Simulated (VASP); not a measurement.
The system is SnGeSe2.

```
Ge Se Sn
1.0
     3.69851    0.00000    0.00000
     0.00000    3.69851    0.00000
     0.00000    0.00000    5.23048
Ge Se Sn
1 2 1
Direct
  0.00000 0.00000 0.00000
  0.00000 0.00000 0.50000
  0.50000 0.50000 0.00000
  0.50000 0.50000 0.50000
```

The cell was built by a generator and needn't be a form met in nature.

- Program: VASP 6.6.1
- Task: relaxation of cell and atoms
- Functional: PBE
- Potentials or basis: VASP PAW PBE potentials, release 64 (Ge_d, Se, Sn_d)
- Cutoff: 600 eV
- k mesh: 6 × 6 × 4
- Occupations: fermi-dirac, width 0.02 eV
- Spin: no spin polarisation

At the start: pressure 38.2 GPa; volume 17.89 Å³/atom.

Where does the relaxation end?

Over 5 steps the energy falls by 655.4 meV/atom and the volume is 25.31 Å³/atom (+41.5 %); space group P4/mmm (No. 123, to 0.05 Å).

The path:
| step | energy change (eV) | largest force (eV/Å) | pressure (GPa) | volume (Å³) |
| --- | --- | --- | --- | --- |
| 1 | 0.0000 | 0.0000 | 38.22 | 71.55 |
| 2 | -1.9094 | 0.0000 | -7.20 | 125.44 |
| 3 | -2.5732 | 0.0000 | 0.30 | 100.52 |
| 4 | -2.6212 | 0.0000 | 0.00 | 101.23 |
| 5 | -2.6215 | 0.0000 | -0.01 | 101.24 |

Final structure:
```
Ge Se Sn
1.0
     4.14663    0.00000    0.00000
     0.00000    4.14663    0.00000
     0.00000    0.00000    5.88809
Ge Se Sn
1 2 1
Direct
  0.00000 0.00000 0.00000
  0.00000 0.00000 0.50000
  0.50000 0.50000 0.00000
  0.50000 0.50000 0.50000
```

The PBE cell relaxation behind this (4 atoms in its input) took 7.5 min on one MPI rank of Intel Xeon Platinum 8559C (Emerald Rapids). The command was `mpirun -np 1 vasp_std > vasp.out`. The host was shared with other jobs, which can slow a run.
